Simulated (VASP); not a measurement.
Method: PBE GGA, VASP's PBE PAW potentials (set 64) (plane waves; VASP).

VASP input:

INCAR:
```
ALGO  =  Normal
DIPOL  =  0.5 0.5 0.5
EDIFF  =  1E-6
ENCUT  =  450
GGA  =  PE
IDIPOL  =  3
ISMEAR  =  0
LASPH  =  T
LCHARG  =  F
LDIPOL  =  T
LMAXMIX  =  4
LORBIT  =  11
LREAL  =  Auto
LVHAR  =  T
LWAVE  =  T
NELM  =  100
NELMIN  =  4
PREC  =  Normal
SIGMA  =  0.05
SYMPREC  =  1E-4
SYSTEM  =  Ge(111) with 4 NH2
```

File POSCAR:
```
Ge(111) with 4 NH2
1
    8.1458700000     0.0000000000     0.0000000000
   -4.0729350000     7.0545300000     0.0000000000
    0.0000000000     0.0000000000    29.7279970000
Ge H N
32 12 4
Direct
  0.0000324600   0.0000143584   0.3056290313
  0.1666496732   0.3333293288   0.3329538382
  0.1667123369   0.3333549506   0.4170158713
  0.3333146750   0.1666822121   0.4453476181
  0.3333782229   0.1666800339   0.5291235487
  0.0001218161   0.0002019146   0.5572364836
  0.0001559918   0.0001193014   0.6411369548
  0.1642688792   0.3323593154   0.6663090877
  0.0000324600   0.5000143584   0.3056290313
  0.1666496732   0.8333293288   0.3329538382
  0.1667123369   0.8333549506   0.4170158713
  0.3333146750   0.6666822121   0.4453476181
  0.3333782229   0.6666800339   0.5291235487
  0.0001218161   0.5002019146   0.5572364836
  0.0001559918   0.5001193014   0.6411369548
  0.1642688792   0.8323593154   0.6663090877
  0.5000324600   0.0000143584   0.3056290313
  0.6666496732   0.3333293288   0.3329538382
  0.6667123369   0.3333549506   0.4170158713
  0.8333146750   0.1666822121   0.4453476181
  0.8333782229   0.1666800339   0.5291235487
  0.5001218161   0.0002019146   0.5572364836
  0.5001559918   0.0001193014   0.6411369548
  0.6642688792   0.3323593154   0.6663090877
  0.5000324600   0.5000143584   0.3056290313
  0.6666496732   0.8333293288   0.3329538382
  0.6667123369   0.8333549506   0.4170158713
  0.8333146750   0.6666822121   0.4453476181
  0.8333782229   0.6666800339   0.5291235487
  0.5001218161   0.5002019146   0.5572364836
  0.5001559918   0.5001193014   0.6411369548
  0.6642688792   0.8323593154   0.6663090877
  0.9999914719   0.9999969566   0.2526782188
  0.9999914719   0.4999969566   0.2526782188
  0.4999914719   0.9999969566   0.2526782188
  0.4999914719   0.4999969566   0.2526782188
  0.1211516718   0.9173469135   0.7472791280
  0.0938284952   0.7019155083   0.7472781988
  0.1211516718   0.4173469135   0.7472791280
  0.0938284952   0.2019155083   0.7472781988
  0.6211516718   0.9173469135   0.7472791280
  0.5938284952   0.7019155083   0.7472781988
  0.6211516718   0.4173469135   0.7472791280
  0.5938284952   0.2019155083   0.7472781988
  0.1721553059   0.8353922064   0.7340210207
  0.1721553059   0.3353922064   0.7340210207
  0.6721553059   0.8353922064   0.7340210207
  0.6721553059   0.3353922064   0.7340210207
```

KPOINTS:
```
Automatic mesh
0
Gamma
4 4 1
0 0 0
```

POTCAR, in this order: Ge H N (PBE.64 set). Program: vasp_std. Read from the step before: WAVECAR.

The resulting files:

### OSZICAR
```
       N       E                     dE             d eps       ncg     rms          rms(c)
DAV:   1    -0.218035592431E+03   -0.21804E+03   -0.39504E-06  2199   0.132E-02    0.185E-03
DAV:   2    -0.218035591511E+03    0.92041E-06   -0.23618E-06  1944   0.147E-02    0.119E-03
DAV:   3    -0.218035591379E+03    0.13179E-06   -0.46016E-07  1560   0.394E-03    0.793E-04
DAV:   4    -0.218035591309E+03    0.69608E-07   -0.38478E-07  1280   0.164E-03
   1 F= -.21803559E+03 E0= -.21803505E+03  d E =-.108884E-02
```

OUTCAR:
```
------------------------ aborting loop because EDIFF is reached ----------------------------------------
  FORCE on cell =-STRESS in cart. coord.  units (eV):
  Direction    XX          YY          ZZ          XY          YZ          ZX
  --------------------------------------------------------------------------------------
  Total        2.3356406      2.3257657    -12.6726535     -1.0046622     -0.0407276      0.8334272
  in kB        2.1905108      2.1812495    -11.8852120     -0.9422355     -0.0381969      0.7816405
  external PRESSURE =      -2.5044839 kB  Pullay stress =       0.0000000 kB
  volume of cell :     1708.33
      direct lattice vectors                 reciprocal lattice vectors
     8.145870000  0.000000000  0.000000000     0.122761596  0.070876444  0.000000000
    -4.072935000  7.054530000  0.000000000     0.000000000  0.141752888  0.000000000
     0.000000000  0.000000000 29.727997000     0.000000000  0.000000000  0.033638324
 POSITION                                       TOTAL-FORCE (eV/Angst)
 -----------------------------------------------------------------------------------
      0.00021      0.00010      9.08574         0.000046      0.000451      0.063955
     -0.00012      2.35148      9.89805         0.001052      0.000751     -0.053782
      0.00028      2.35166     12.39705         0.000283      0.002092     -0.046874
      2.03625      1.17586     13.23929         0.000384      0.001785     -0.055925
      2.03678      1.17585     15.72978         0.004655      0.013246     -0.011869
      0.00017      0.00142     16.56552         0.006678      0.005080     -0.043732
      0.00078      0.00084     19.05972        -0.175566     -0.082226     -0.217360
     -0.01556      2.34464     19.80803         0.060700      0.025845      1.704204
     -2.03626      3.52737      9.08574         0.000046      0.000451      0.063955
     -2.03659      5.87875      9.89805         0.001052      0.000751     -0.053782
     -2.03618      5.87893     12.39705         0.000283      0.002092     -0.046874
     -0.00022      4.70313     13.23929         0.000384      0.001785     -0.055925
      0.00031      4.70311     15.72978         0.004655      0.013246     -0.011869
     -2.03630      3.52869     16.56552         0.006678      0.005080     -0.043732
     -2.03568      3.52811     19.05972        -0.175566     -0.082226     -0.217360
     -2.05203      5.87190     19.80803         0.060700      0.025845      1.704204
      4.07314      0.00010      9.08574         0.000046      0.000451      0.063955
      4.07281      2.35148      9.89805         0.001052      0.000751     -0.053782
      4.07322      2.35166     12.39705         0.000283      0.002092     -0.046874
      6.10919      1.17586     13.23929         0.000384      0.001785     -0.055925
      6.10971      1.17585     15.72978         0.004655      0.013246     -0.011869
      4.07310      0.00142     16.56552         0.006678      0.005080     -0.043732
      4.07372      0.00084     19.05972        -0.175566     -0.082226     -0.217360
      4.05737      2.34464     19.80803         0.060700      0.025845      1.704204
      2.03667      3.52737      9.08574         0.000046      0.000451      0.063955
      2.03635      5.87875      9.89805         0.001052      0.000751     -0.053782
      2.03675      5.87893     12.39705         0.000283      0.002092     -0.046874
      4.07272      4.70313     13.23929         0.000384      0.001785     -0.055925
      4.07325      4.70311     15.72978         0.004655      0.013246     -0.011869
      2.03664      3.52869     16.56552         0.006678      0.005080     -0.043732
      2.03725      3.52811     19.05972        -0.175566     -0.082226     -0.217360
      2.02090      5.87190     19.80803         0.060700      0.025845      1.704204
      4.07288      7.05451      7.51162        -0.000399     -0.000118      0.072198
      6.10935      3.52724      7.51162        -0.000399     -0.000118      0.072198
     -0.00006      7.05451      7.51162        -0.000399     -0.000118      0.072198
      2.03641      3.52724      7.51162        -0.000399     -0.000118      0.072198
     -2.74941      6.47145     22.21511        -0.024181     -0.176685     -0.166246
     -2.09454      4.95168     22.21508        -0.186226      0.070878     -0.171856
     -0.71294      2.94419     22.21511        -0.024181     -0.176685     -0.166246
     -0.05807      1.42442     22.21508        -0.186226      0.070878     -0.171856
      1.32353      6.47145     22.21511        -0.024181     -0.176685     -0.166246
      1.97839      4.95168     22.21508        -0.186226      0.070878     -0.171856
      3.35999      2.94419     22.21511        -0.024181     -0.176685     -0.166246
      4.01486      1.42442     22.21508        -0.186226      0.070878     -0.171856
     -2.00014      5.89330     21.82097         0.312575      0.138900     -1.072713
      0.03632      2.36603     21.82097         0.312575      0.138900     -1.072713
      2.07279      5.89330     21.82097         0.312575      0.138900     -1.072713
      4.10926      2.36603     21.82097         0.312575      0.138900     -1.072713
 -----------------------------------------------------------------------------------
    total drift:                               -0.026245     -0.014803      0.163173
  FREE ENERGIE OF THE ION-ELECTRON SYSTEM (eV)
  ---------------------------------------------------
  free  energy   TOTEN  =      -218.0355913092 eV

  energy  without entropy=     -218.0345024661  energy(sigma->0) =     -218.03504689

 total charge

# of ion       s       p       d       tot
------------------------------------------
    1        1.109   1.276   0.067   2.452
    2        1.123   1.227   0.053   2.403
    3        1.130   1.210   0.054   2.394
    4        1.132   1.209   0.055   2.395
    5        1.132   1.210   0.055   2.397
    6        1.131   1.212   0.054   2.398
    7        1.133   1.250   0.054   2.437
    8        1.111   1.184   0.089   2.384
    9        1.109   1.276   0.067   2.452
   10        1.123   1.227   0.053   2.403
   11        1.130   1.210   0.054   2.394
   12        1.132   1.209   0.055   2.395
   13        1.132   1.210   0.055   2.397
   14        1.131   1.212   0.054   2.398
   15        1.133   1.250   0.054   2.437
   16        1.111   1.184   0.089   2.384
   17        1.109   1.276   0.067   2.452
   18        1.123   1.227   0.053   2.403
   19        1.130   1.210   0.054   2.394
   20        1.132   1.209   0.055   2.395
   21        1.132   1.210   0.055   2.397
   22        1.131   1.212   0.054   2.398
   23        1.133   1.250   0.054   2.437
   24        1.111   1.184   0.089   2.384
   25        1.109   1.276   0.067   2.452
   26        1.123   1.227   0.053   2.403
   27        1.130   1.210   0.054   2.394
   28        1.132   1.209   0.055   2.395
   29        1.132   1.210   0.055   2.397
   30        1.131   1.212   0.054   2.398
   31        1.133   1.250   0.054   2.437
   32        1.111   1.184   0.089   2.384
   33        0.526   0.011   0.000   0.536
   34        0.526   0.011   0.000   0.536
   35        0.526   0.011   0.000   0.536
   36        0.526   0.011   0.000   0.536
...
```
(Selected blocks of OUTCAR.)

This is a single-point run: the atoms were not moved, and the geometry is not relaxed, with forces of up to 1.7 eV/Å on the Ge atoms that carry the NH2 groups.

The cell is a thin slab with vacuum, built from Ge (diamond), with H on the bottom face and NH2 on the top face.
